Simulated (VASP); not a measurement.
All values below come from PBE GGA, VASP's PBE PAW potentials (set 64) (plane waves; VASP).

Gaps are without spin-orbit coupling.

volume per atom: 14.96 Å^3/atom
band gap (over mesh and band path): 5.54 eV
smallest direct gap (over mesh and band path): 5.54 eV

Task: Which relaxed crystal gives these values?
A) WS2, P6_3/mmc (194)
B) ZrS2, P-3m1 (164)
C) CdSe, P6_3mc (186)
D) SiO2, P4_12_12 (92)

Result: D, SiO2, P4_12_12 (92)
